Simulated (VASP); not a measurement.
Output of a VASP run:

**OSZICAR**
```
       N       E                     dE             d eps       ncg     rms          rms(c)
DAV:   1     0.140758418692E+03    0.14076E+03   -0.10303E+04   776   0.112E+03
DAV:   2    -0.148009055375E+02   -0.15556E+03   -0.15377E+03  1048   0.273E+02
DAV:   3    -0.221961663953E+02   -0.73953E+01   -0.73651E+01  1256   0.555E+01
DAV:   4    -0.223442893293E+02   -0.14812E+00   -0.14810E+00  1112   0.697E+00
DAV:   5    -0.223464300263E+02   -0.21407E-02   -0.21407E-02  1112   0.647E-01    0.145E+01
DAV:   6    -0.208809201527E+02    0.14655E+01   -0.68757E+00   920   0.140E+01    0.602E+00
DAV:   7    -0.207968780716E+02    0.84042E-01   -0.49450E-01   936   0.418E+00    0.265E+00
DAV:   8    -0.207902384305E+02    0.66396E-02   -0.91523E-02  1048   0.185E+00    0.527E-01
DAV:   9    -0.207902081129E+02    0.30318E-04   -0.97033E-03   952   0.782E-01    0.212E-01
DAV:  10    -0.207903235583E+02   -0.11545E-03   -0.81605E-04  1232   0.232E-01    0.801E-02
DAV:  11    -0.207903029543E+02    0.20604E-04   -0.32246E-05   872   0.433E-02    0.231E-02
DAV:  12    -0.207903083004E+02   -0.53462E-05   -0.21920E-05  1032   0.321E-02    0.659E-03
DAV:  13    -0.207903084510E+02   -0.15051E-06   -0.59435E-07  1024   0.479E-03    0.273E-03
DAV:  14    -0.207903086058E+02   -0.15484E-06   -0.42950E-07   976   0.425E-03    0.518E-04
DAV:  15    -0.207903085996E+02    0.62112E-08   -0.26649E-08   968   0.105E-03
   1 F= -.20790309E+02 E0= -.20790150E+02  d E =-.207903E+02
       N       E                     dE             d eps       ncg     rms          rms(c)
DAV:   1    -0.207903130342E+02   -0.44284E-05   -0.31741E-04   776   0.857E-02    0.997E-03
DAV:   2    -0.207903139139E+02   -0.87971E-06   -0.12210E-05   984   0.176E-02    0.412E-03
DAV:   3    -0.207903138143E+02    0.99582E-07   -0.15799E-07   984   0.239E-03    0.254E-03
DAV:   4    -0.207903137223E+02    0.92080E-07   -0.68418E-08   952   0.141E-03    0.270E-04
DAV:   5    -0.207903137169E+02    0.53296E-08   -0.77871E-09   504   0.541E-04
   2 F= -.20790314E+02 E0= -.20790152E+02  d E =-.511735E-05
       N       E                     dE             d eps       ncg     rms          rms(c)
DAV:   1    -0.207903145837E+02   -0.86146E-06   -0.33217E-04   800   0.876E-02    0.102E-02
DAV:   2    -0.207903154932E+02   -0.90946E-06   -0.12722E-05   936   0.179E-02    0.419E-03
DAV:   3    -0.207903153921E+02    0.10107E-06   -0.16708E-07  1008   0.247E-03    0.258E-03
DAV:   4    -0.207903152962E+02    0.95925E-07   -0.72525E-08   928   0.146E-03    0.262E-04
DAV:   5    -0.207903152918E+02    0.44288E-08   -0.84678E-09   432   0.565E-04
   3 F= -.20790315E+02 E0= -.20790149E+02  d E =-.157483E-05
```

### OUTCAR
```
------------------------ aborting loop because EDIFF is reached ----------------------------------------
  FORCE on cell =-STRESS in cart. coord.  units (eV):
  Direction    XX          YY          ZZ          XY          YZ          ZX
  --------------------------------------------------------------------------------------
  Total       -0.0103450     -0.0103450     -0.0700867      0.0000000      0.0000000      0.0000000
  in kB       -0.2227165     -0.2227166     -1.5088944      0.0000000      0.0000000      0.0000000
  external PRESSURE =      -0.6514425 kB  Pullay stress =       0.0000000 kB
  volume of cell :       74.42
      direct lattice vectors                 reciprocal lattice vectors
     1.869541282 -3.238140709  0.000000000     0.267445284 -0.154409596  0.000000000
     1.869541282  3.238140709  0.000000000     0.267445284  0.154409596  0.000000000
     0.000000000  0.000000000  6.146484440     0.000000000  0.000000000  0.162694628
  FREE ENERGIE OF THE ION-ELECTRON SYSTEM (eV)
  ---------------------------------------------------
  free  energy   TOTEN  =       -20.7903152918 eV

  energy  without entropy=      -20.7899825540  energy(sigma->0) =      -20.79014892

 reached required accuracy - stopping structural energy minimisation
```
(Selected blocks of OUTCAR.)

File POSCAR:
```
ZrSe2
1
    1.8695412819    -3.2381407091    -0.0000000000
    1.8695412819     3.2381407091     0.0000000000
   -0.0000000000    -0.0000000000     6.1464844399
Zr Se
1 2
Direct
  0.0000000000   0.0000000000   0.0000000000
  0.3333330000   0.6666670000   0.2576312751
  0.6666670000   0.3333330000   0.7423687249
```

Question: Write an INCAR and KPOINTS that could have produced this output.

Answer: Several could match; the one computed here: the input of the run itself, PBEsol GGA, plane waves, VASP's PBE PAW potentials (set 64).

**INCAR**
```
! general
SYSTEM =ZrSe2
PREC   =Accurate
ENCUT  =400
LREAL  =F
LASPH  =T

! electronic loop
EDIFF  =1E-8   ! SCF stop (eV)
NELM   =100
ALGO   =Normal
LMAXMIX=4   ! l cut-off of mixed one-centre charges

! smearing
ISMEAR =0
SIGMA  =0.05

! functional
GGA    =PS   ! PBEsol

! ions
IBRION =1   ! quasi-Newton
NSW    =30
ISIF   =2   ! forces and stress, cell fixed
EDIFFG =-0.001   ! ionic stop

! output
LWAVE  =F
LCHARG =F
```

**KPOINTS**
```
Automatic mesh
0
Gamma
6 6 4
0 0 0
```

POTCAR, in this order: Zr_sv Se (PBE.64 set). Program: vasp_std.

Without a dispersion term in the relaxation, distances and binding between the weakly bound layers, chains or molecules are unreliable, and so is what depends on them.

The compound is ZrSe2 in the 1T layered structure. This run relaxes the ions in a fixed cell. Symmetry was kept, so distortions that lower it aren't found. The start is the result of an earlier pass.
